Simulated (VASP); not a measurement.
# CH₄S: saddle point by the improved dimer method

CH₄S, molecule in box, 6 atoms in the cell.

| Functional | Barrier (eV) | Barrier with zero-point energies (eV) | Imaginary frequency (cm⁻¹) | Imaginary modes at the saddle | Attempt frequency (THz) | Time (s) |
|---|---|---|---|---|---|---|
| PBE | 0.050 | 0.039 | 237 | 1 | 6.6 | 321 |
| PBEsol | 0.051 | 0.040 | 241 | 1 | 6.6 | 313 |
| RPBE | 0.049 | 0.038 | 237 | 1 | 6.5 | 367 |

Limits: the rate treats all free modes as harmonic and leaves out rotations of the whole molecule.

## Input of the first row

INCAR.step1:
```
ALGO = Normal
EDIFF = 1E-7
EDIFFG = -0.005
ENCUT = 400
GGA = PE
IBRION = 2
ISIF = 2
ISMEAR = 0
ISYM = 0
LASPH = True
LCHARG = False
LREAL = False
LWAVE = False
NELM = 100
NSW = 100
POTIM = 0.5
PREC = Normal
SIGMA = 0.01
```

INCAR.step2, as INCAR.step1 but for:
```
- EDIFFG = -0.005
- IBRION = 2
- ISIF = 2
- NSW = 100
- POTIM = 0.5
+ IBRION = 5
+ NFREE = 2
+ NSW = 1
+ POTIM = 0.015
```

INCAR.step3, as INCAR.step2 but for:
```
- IBRION = 5
- NFREE = 2
- NSW = 1
- POTIM = 0.015
+ EDIFFG = -0.01
+ IBRION = 44
+ NSW = 300
```

KPOINTS:
```
k-points
0
Gamma
  1 1 1
```

POSCAR.step1:
```
H4CS
1.0
    9.0000000000      0.0000000000      0.0000000000
    0.0000000000      9.5000000000      0.0000000000
    0.0000000000      0.0000000000      9.0000000000
C S H
1 1 4
Direct
    0.4840899444      0.5826884211      0.4999848260
    0.4840899444      0.3917015789      0.4999848260
    0.6319820556      0.3750286316      0.4999848260
    0.3680179444      0.6155209474      0.4999848260
    0.5374457222      0.6249713684      0.5991247149
    0.5374457222      0.6249713684      0.4008449371
```

POSCAR.step2:
```
H4CS
1.0
    9.0000000000      0.0000000000      0.0000000000
    0.0000000000      9.5000000000      0.0000000000
    0.0000000000      0.0000000000      9.0000000000
C S H
1 1 4
Direct
    0.4833099074      0.5826884211      0.4986337622
    0.4833099074      0.3917015789      0.4986337622
    0.6312020185      0.3750286316      0.4986337622
    0.4252739074      0.6155209474      0.5991550629
    0.5958454586      0.6249713684      0.5019962477
    0.4241301340      0.6249713684      0.4028563588
```

POSCAR.step3:
```
H4CS
1.0
    9.0000000000      0.0000000000      0.0000000000
    0.0000000000      9.5000000000      0.0000000000
    0.0000000000      0.0000000000      9.0000000000
C S H
1 1 4
Direct
    0.4833099074      0.5826884211      0.4986337622
    0.4833099074      0.3917015789      0.4986337622
    0.6312020185      0.3750286316      0.4986337622
    0.4252739074      0.6155209474      0.5991550629
    0.5958454586      0.6249713684      0.5019962477
    0.4241301340      0.6249713684      0.4028563588

   -0.0075721479     -0.0017385661     -0.0113977546
    0.0042513646      0.0010270382      0.0249235108
    0.0032892813     -0.0080503493     -0.7134738294
   -0.3500183504     -0.0627156982     -0.1866480152
   -0.0211619867      0.0021803872      0.4334451995
    0.3201944547      0.0537737859     -0.1871413063
```

POSCAR.step4:
```
H4CS
1.0
    9.0000000000      0.0000000000      0.0000000000
    0.0000000000      9.5000000000      0.0000000000
    0.0000000000      0.0000000000      9.0000000000
C S H
1 1 4
Direct
    0.4819539555      0.5831396996      0.5007222056
    0.4838801276      0.3908130071      0.4961634735
    0.6325835336      0.3739875605      0.4980959378
    0.4242153385      0.6194610659      0.6009840184
    0.5957180327      0.6239610667      0.5018066132
    0.4247044109      0.6235153229      0.4019367236
```

POSCAR.step5:
```
H4CS
1.0
    9.0000000000      0.0000000000      0.0000000000
    0.0000000000      9.5000000000      0.0000000000
    0.0000000000      0.0000000000      9.0000000000
C S H
1 1 4
Direct
    0.4842313705      0.5830890189      0.4999849113
    0.4837686269      0.3916664789      0.4999845022
    0.6326472813      0.3740716362      0.4999847538
    0.3671405964      0.6153577360      0.4999848830
    0.5376417243      0.6253486386      0.6000309750
    0.5376417338      0.6253488073      0.3999389307
```

Commands (each step's output is kept before the next begins):
```
cat potpaw_PBE.64/C/POTCAR potpaw_PBE.64/S/POTCAR potpaw_PBE.64/H/POTCAR > POTCAR
cp INCAR.step1 INCAR
cp POSCAR.step1 POSCAR
mpirun -np 4 vasp_gam > vasp.out
cp INCAR.step2 INCAR
cp POSCAR.step2 POSCAR
mpirun -np 4 vasp_gam > vasp.out
# the block under the positions in POSCAR is the starting axis: the most unstable mode of the Hessian, divided by the root of the mass
cp INCAR.step3 INCAR
cp POSCAR.step3 POSCAR
mpirun -np 4 vasp_gam > vasp.out
# POSCAR: the saddle point
cp INCAR.step2 INCAR
cp POSCAR.step4 POSCAR
mpirun -np 4 vasp_gam > vasp.out
# POSCAR: the relaxed minimum
cp POSCAR.step5 POSCAR
mpirun -np 4 vasp_gam > vasp.out
```

Changes of the last row against the first:
```
(all steps)
- GGA = PE
+ GGA = RP
```

VASP 6.6.1 took 321 s on 4 cores (Intel Xeon 6975P-C (Granite Rapids)), a shared host.
